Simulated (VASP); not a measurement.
# CuSiO3 (Pm-3m) in VASP: relaxation of cell and atoms with r2SCAN

Aim: the relaxation of cell and atoms of CuSiO3 with r2SCAN.

All numbers are computed with VASP 6.6.1; they aren't measurements. Logs are shortened: lines on timing, memory, paths and dates and some standing lists are left out, and cuts for length are marked.

## Step 1: The cell of the first run

The structure is cubic, space group Pm-3m (No. 221). The conventional cell has a = 3.499 Å, b = 3.499 Å, c = 3.499 Å, α = 90.00°, β = 90.00°, γ = 90.00°. Si (site symmetry m-3m) has 6 O at 1.75 Å within 2.3 Å. Cu (site symmetry m-3m) has 12 O at 2.47 Å and 8 Si at 3.03 Å within 3.3 Å. Within 2.3 Å of O (site symmetry 4/mmm) lie 2 Si at 1.75 Å.

## Step 2: Relaxation of cell and atoms, r2SCAN, collinear spin, ferromagnetic start

POSCAR

```
CuSiO3
1.0
    3.4989313126      0.0000000000      0.0000000000
    0.0000000000      3.4989313126      0.0000000000
    0.0000000000      0.0000000000      3.4989313126
Si Cu O
1 1 3
Direct
    0.5000000000      0.5000000000      0.5000000000
    0.0000000000      0.0000000000      0.0000000000
    0.0000000000      0.5000000000      0.5000000000
    0.5000000000      0.0000000000      0.5000000000
    0.5000000000      0.5000000000      0.0000000000
```

INCAR.step1

```
SYSTEM = CuSiO3
ALGO     = Normal         ! electronic algorithm
EDIFF    = 1E-4           ! SCF threshold, eV
ENCUT    = 600            ! plane-wave cutoff, eV
GGA      = PE             ! functional
ISMEAR   = 0              ! smearing method
ISPIN    = 2              ! spin polarisation
KPAR     = 4            
LASPH    = .TRUE.         ! aspherical terms in the spheres
LCHARG   = .FALSE.        ! write CHGCAR
LMAXMIX  = 4              ! l up to which the mixer works
LREAL    = .FALSE.        ! projectors in reciprocal space
LWAVE    = .TRUE.         ! write WAVECAR
MAGMOM   = 0 0.49 0.2 0.2 0.2 ! initial moments
NELM     = 150            ! most SCF steps
PREC     = Accurate       ! precision mode
SIGMA    = 0.1            ! smearing width, eV
```

INCAR.step2

```
SYSTEM = CuSiO3
ALGO     = Normal         ! electronic algorithm
EDIFF    = 1E-6           ! SCF threshold, eV
EDIFFG   = -0.01          ! ionic threshold
ENCUT    = 600            ! plane-wave cutoff, eV
IBRION   = 2              ! ionic algorithm
ISIF     = 3              ! what is computed and relaxed
ISMEAR   = 0              ! smearing method
ISPIN    = 2              ! spin polarisation
ISTART   = 1            
KPAR     = 4            
LASPH    = .TRUE.         ! aspherical terms in the spheres
LCHARG   = .FALSE.        ! write CHGCAR
LMAXMIX  = 4              ! l up to which the mixer works
LMIXTAU  = .TRUE.       
LORBIT   = 11             ! projections on sites
LREAL    = .FALSE.        ! projectors in reciprocal space
LWAVE    = .FALSE.        ! write WAVECAR
MAGMOM   = 0 0.49 0.2 0.2 0.2 ! initial moments
METAGGA  = R2SCAN         ! meta-GGA
NELM     = 150            ! most SCF steps
NSW      = 100            ! ionic steps
PREC     = Accurate       ! precision mode
SIGMA    = 0.1            ! smearing width, eV
```

KPOINTS

```
k-points
0
G
  10 10 10
  0 0 0
```

Potentials or basis: VASP PAW PBE potentials, release 64 (Si, Cu, O).

Started as:

```
$ cat potpaw_PBE.64/Si/POTCAR potpaw_PBE.64/Cu/POTCAR potpaw_PBE.64/O/POTCAR > POTCAR
$ cp INCAR.step1 INCAR
$ mpirun -np 4 vasp_std > vasp.out
$ cp INCAR.step2 INCAR
$ mpirun -np 4 vasp_std > vasp.out
```

OUTCAR:

```text
SYSTEM = CuSiO3
   EDIFF = 1E-6
   EDIFFG = -0.01
   ENCUT = 600
   IBRION = 2
   ISIF = 3
   ISMEAR = 0
   ISPIN = 2
   ISTART = 1
   LASPH = .TRUE.
   LORBIT = 11
   LREAL = .FALSE.
   METAGGA = R2SCAN
   NELM = 150
   NSW = 100
   PREC = Accurate

 ion  position               nearest neighbor table
   1  0.500  0.500  0.500-   3 1.75   4 1.75   5 1.75   5 1.75   4 1.75   3 1.75
   2  0.000  0.000  0.000-
   3  0.000  0.500  0.500-   1 1.75   1 1.75
   4  0.500  0.000  0.500-   1 1.75   1 1.75
   5  0.500  0.500  0.000-   1 1.75   1 1.75

  LATTYP: Found a simple cubic cell.
 ALAT       =     3.4989313126

  Lattice vectors:

 A1 = (   3.4989313126,   0.0000000000,   0.0000000000)
 A2 = (   0.0000000000,   3.4989313126,   0.0000000000)
 A3 = (   0.0000000000,   0.0000000000,   3.4989313126)

Analysis of symmetry for initial positions (statically):
=====================================================================
 Subroutine PRICEL returns:
 Original cell was already a primitive cell.

 Routine SETGRP: Setting up the symmetry group for a
 simple cubic supercell.

 Subroutine GETGRP returns: Found 48 space group operations
 (whereof 48 operations were pure point group operations)
 out of a pool of 48 trial point group operations.

The static configuration has the point symmetry O_h .

Analysis of symmetry for dynamics (positions and initial velocities):
=====================================================================
 Subroutine PRICEL returns:
 Original cell was already a primitive cell.

 Routine SETGRP: Setting up the symmetry group for a
 simple cubic supercell.

 Subroutine GETGRP returns: Found 48 space group operations
 (whereof 48 operations were pure point group operations)
 out of a pool of 48 trial point group operations.

The dynamic configuration has the point symmetry O_h .

Analysis of structural, dynamic, and magnetic symmetry:
=====================================================================
 Subroutine PRICEL returns:
 Original cell was already a primitive cell.

 Routine SETGRP: Setting up the symmetry group for a
 simple cubic supercell.

 Subroutine GETGRP returns: Found 48 space group operations
 (whereof 48 operations were pure point group operations)
 out of a pool of 48 trial point group operations.

The overall configuration has the point symmetry O_h .

 Subroutine INISYM returns: Found 48 space group operations
 (whereof 48 operations are pure point group operations),
 and found     1 'primitive' translations

----------------------------------------------------------------------------------------

                                     Primitive cell

  volume of cell :      42.8357

  direct lattice vectors                    reciprocal lattice vectors
     3.498931313  0.000000000  0.000000000     0.285801552  0.000000000  0.000000000
     0.000000000  3.498931313  0.000000000     0.000000000  0.285801552  0.000000000
     0.000000000  0.000000000  3.498931313     0.000000000  0.000000000  0.285801552

  length of vectors
     3.498931313  3.498931313  3.498931313     0.285801552  0.285801552  0.285801552

  position of ions in fractional coordinates (direct lattice)
     0.500000000  0.500000000  0.500000000
     0.000000000  0.000000000  0.000000000
     0.000000000  0.500000000  0.500000000
     0.500000000  0.000000000  0.500000000
     0.500000000  0.500000000  0.000000000

  ion indices of the primitive-cell ions
   primitive index   ion index
                 1           1
                 2           2
                 3           3
                 4           4
                 5           5

----------------------------------------------------------------------------------------

 KPOINTS: k-points

Automatic generation of k-mesh.
 Grid dimensions read from file:
 generate k-points for:   10   10   10

 Generating k-lattice:

  Cartesian coordinates                     Fractional coordinates (reciprocal lattice)
     0.028580155  0.000000000  0.000000000     0.100000000  0.000000000  0.000000000
     0.000000000  0.028580155  0.000000000     0.000000000  0.100000000  0.000000000
     0.000000000  0.000000000  0.028580155     0.000000000  0.000000000  0.100000000

  Length of vectors
     0.028580155  0.028580155  0.028580155

  Shift w.r.t. Gamma in fractional coordinates (k-lattice)
     0.000000000  0.000000000  0.000000000

 Subroutine IBZKPT returns following result:
 ===========================================

 Found     56 irreducible k-points:

 Following reciprocal coordinates:
            Coordinates               Weight
  0.000000  0.000000  0.000000      1.000000
  0.100000  0.000000  0.000000      6.000000
  0.200000  0.000000  0.000000      6.000000
  0.300000  0.000000  0.000000      6.000000
  0.400000  0.000000  0.000000      6.000000
  0.500000  0.000000  0.000000      3.000000
[... 16 lines left out ...]
  0.200000  0.100000  0.100000     24.000000
  0.300000  0.100000  0.100000     24.000000
 [... further k-points ...]
   k-points           NKPTS =     56   k-points in BZ     NKDIM =     56   number of bands    NBANDS=     21
   number of dos      NEDOS =    301   number of ions     NIONS =      5
   total plane-waves  NPLWV =  21952
   dimension x,y,z NGX =    28 NGY =   28 NGZ =   28
   dimension x,y,z NGXF=    56 NGYF=   56 NGZF=   56
   ions per type =               1   1   3
   NGX,Y,Z   is equivalent  to a cutoff of  13.30, 13.30, 13.30 a.u.
   NGXF,Y,Z  is equivalent  to a cutoff of  26.61, 26.61, 26.61 a.u.
 SYSTEM =  CuSiO3
   PREC   = accura    normal or accurate (medium, high low for compatibility)
   ISTART =      1    job   : 0-new  1-cont  2-samecut
   ICHARG =      0    charge: 1-file 2-atom 10-const
   ISPIN  =      2    spin polarized calculation?
   LNONCOLLINEAR =      F non collinear calculations
   LSORBIT =      F    spin-orbit coupling
   LASPH  =      T    aspherical Exc in radial PAW
   ENCUT  =  600.0 eV  44.10 Ry    6.64 a.u.   6.99  6.99  6.99*2*pi/ulx,y,z
   NELM   =    150;   NELMIN=  2; NELMDL=  0     # of ELM steps
   EDIFF  = 0.1E-05   stopping-criterion for ELM
   LREAL  =      F    real-space projection
   EDIFFG = -.1E-01   stopping-criterion for IOM
   NSW    =    100    number of steps for IOM
   IBRION =      2    ionic relax: 0-MD 1-quasi-New 2-CG
   NFREE  =      1    steps in history (QN), initial steepest desc. (CG)
   ISIF   =      3    stress and relaxation
   ISYM   =      2    0-nonsym 1-usesym 2-fastsym
   POTIM  = 0.5000    time-step for ionic-motion
   TEBEG  =    0.0;   TEEND  =   0.0 temperature during run
   PSTRESS=    0.0 pullay stress
   NELECT =      33.0000    total number of electrons
   NUPDOWN=      -1.0000    fix difference up-down
   EMIN   =  10.00;   EMAX   =-10.00  energy-range for DOS
   EFERMI =   0.00;   METHOD = LEGACY
   ISMEAR =     0;   SIGMA  =   0.10  broadening in eV -4-tet -1-fermi 0-gaus
   EFERMI_NEDOS =   21; number of points for ismear=-14 and -15
   IALGO  =     38    algorithm
   IMIX   =      4    mixing-type and parameters
     AMIX     =   0.40;   BMIX     =  1.00
     AMIX_MAG =   1.60;   BMIX_MAG =  1.00
  volume/ion in A,a.u.               =       8.57        57.81
  Fermi-wavevector in a.u.,A,eV,Ry     =   1.500758  2.836022 30.644064  2.252275
  Thomas-Fermi vector in A             =   2.612217
   LORBIT       =     11    0 simple, 1 ext, 2 COOP (PROOUT), +10 PAW based schemes
   METAGGA = R2SCAN    functional components
   LHFCALC =     F    Hartree Fock is set to
   AEXX    =    0.0000 exact exchange contribution
   IVDW    =     0    specifies the selected vdW correction
   LEPSILON=     F    determine dielectric tensor
   LRPA    =     F    only Hartree local field effects (RPA)
 conjugate gradient relaxation of ions
 spin polarized calculation
 Gauss-broadening in eV      SIGMA  =   0.10
  energy-cutoff  :      600.00
  volume of cell :       42.84
 maximum number of plane-waves:      1472
 NGX is ok and might be reduce to    28
   NGX = 13   NGY = 13   NGZ = 13

 number of electron      33.0000020 magnetization       0.9997321

 Free energy of the ion-electron system (eV)
  ---------------------------------------------------
  ext. energy  EPLUGINS =         0.00000000
  ---------------------------------------------------
  free energy    TOTEN  =       -45.20985012 eV

  energy without entropy =      -45.18567512  energy(sigma->0) =      -45.19776262

 E-fermi :   6.7365     XC(G=0): -12.9090

 val. band max:        6.7329106955   @ k =   0.5000   0.3000   0.0000
 cond. band min:       6.7451055657   @ k =   0.4000   0.3000   0.2000
 fundamental gap:      0.0121948702
 Fermi energy:         6.7364599578

 spin component 1

 k-point     1 :       0.0000    0.0000    0.0000
  band No.  band energies     occupation
      1     -15.9494      1.00000
      2     -11.9817      1.00000
      3     -11.9817      1.00000
      4      -1.5800      1.00000
      5      -1.5800      1.00000
      6      -1.5800      1.00000
[... 565 lines left out ...]
     20      17.1091      0.00000
     21      18.7381      0.00000

 [... further k-points ...]

 spin component 2

 k-point     1 :       0.0000    0.0000    0.0000
  band No.  band energies     occupation
      1     -15.6678      1.00000
      2     -11.5637      1.00000
      3     -11.5637      1.00000
      4      -1.4304      1.00000
      5      -1.4304      1.00000
      6      -1.4304      1.00000
[... 565 lines left out ...]
     20      17.2353      0.00000
     21      18.8588      0.00000

 [... further k-points ...]

------------------------ aborting loop because EDIFF is reached ----------------------------------------

  FORCE on cell =-STRESS in cart. coord.  units (eV):
  Direction    XX          YY          ZZ          XY          YZ          ZX
  --------------------------------------------------------------------------------------
  -------------------------------------------------------------------------------------
  Total        0.0306064      0.0306064      0.0306064      0.0000000      0.0000000     -0.0000000
  in kB        1.1447668      1.1447668      1.1447668      0.0000000      0.0000000     -0.0000000
  external PRESSURE =       1.1447668 kB  Pullay stress =       0.0000000 kB

 VOLUME and BASIS-vectors are now :
 -----------------------------------------------------------------------------
  energy-cutoff  :      600.00
  volume of cell :       42.84
      direct lattice vectors                 reciprocal lattice vectors
     3.498931313  0.000000000  0.000000000     0.285801552  0.000000000  0.000000000
     0.000000000  3.498931313  0.000000000     0.000000000  0.285801552  0.000000000
     0.000000000  0.000000000  3.498931313     0.000000000  0.000000000  0.285801552

 POSITION                                       TOTAL-FORCE (eV/Angst)
 -----------------------------------------------------------------------------------
      1.74947      1.74947      1.74947         0.000000      0.000000      0.000000
      0.00000      0.00000      0.00000         0.000000      0.000000      0.000000
      0.00000      1.74947      1.74947         0.000000      0.000000      0.000000
      1.74947      0.00000      1.74947         0.000000      0.000000      0.000000
      1.74947      1.74947      0.00000         0.000000      0.000000      0.000000
 -----------------------------------------------------------------------------------
    total drift:                               -0.000000      0.000000      0.000000

  FREE ENERGIE OF THE ION-ELECTRON SYSTEM (eV)
  ---------------------------------------------------
  free  energy   TOTEN  =       -45.2098501159 eV

  energy  without entropy=      -45.1856751200  energy(sigma->0) =      -45.19776262

 reached required accuracy - stopping structural energy minimisation

 total charge

# of ion       s       p       d       tot
------------------------------------------
    1        0.551   0.863   0.000   1.414
    2        0.173   0.165   9.252   9.590
    3        1.567   3.615   0.000   5.181
    4        1.567   3.615   0.000   5.181
    5        1.567   3.615   0.000   5.181
--------------------------------------------------
tot          5.426  11.871   9.252  26.549

 magnetization (x)

# of ion       s       p       d       tot
------------------------------------------
    1       -0.004  -0.008   0.000  -0.012
    2       -0.008  -0.007   0.451   0.436
    3        0.003   0.181   0.000   0.183
    4        0.003   0.181   0.000   0.183
    5        0.003   0.181   0.000   0.183
--------------------------------------------------
tot         -0.003   0.527   0.451   0.974
```

Run time: 97 s. Hardware: 4 MPI ranks of Intel Xeon 6975P-C (Granite Rapids), shared host; peak memory 0.25 GiB.

Results:

```yaml
Free_energy: -45.2099 eV
Pressure_after_relaxing: 0.1 GPa
Band_gap_on_the_k_mesh: zero (filled and empty bands overlap)
Net_moment: 1.00 μB per cell
Site_moments: Si -0.01; Cu +0.44; O +0.18 μB
Valence_electrons_inside_the_program's_atomic_spheres: Si 1.41; Cu 9.59; O 5.18
```

Final structure:
```
CELL_PARAMETERS angstrom
3.49893 0.00000 0.00000
0.00000 3.49893 0.00000
0.00000 0.00000 3.49893
ATOMIC_POSITIONS crystal
Si 0.50000 0.50000 0.50000
Cu 0.00000 0.00000 0.00000
O 0.00000 0.50000 0.50000
O 0.50000 0.00000 0.50000
O 0.50000 0.50000 0.00000
```

Caveat: the relaxation stopped at its first step, so nothing moved; the PAW data sets were made with another functional, which shifts forces and pressure a little; a cell with one magnetic atom can't hold antiferromagnetic order, which such compounds often take; semilocal functionals often make such compounds metallic where correlation or magnetic order opens a gap, which also shifts bond lengths. With open d or f shells a metallic result of r2SCAN can be an artefact of self-interaction; +U or a hybrid may open a gap.
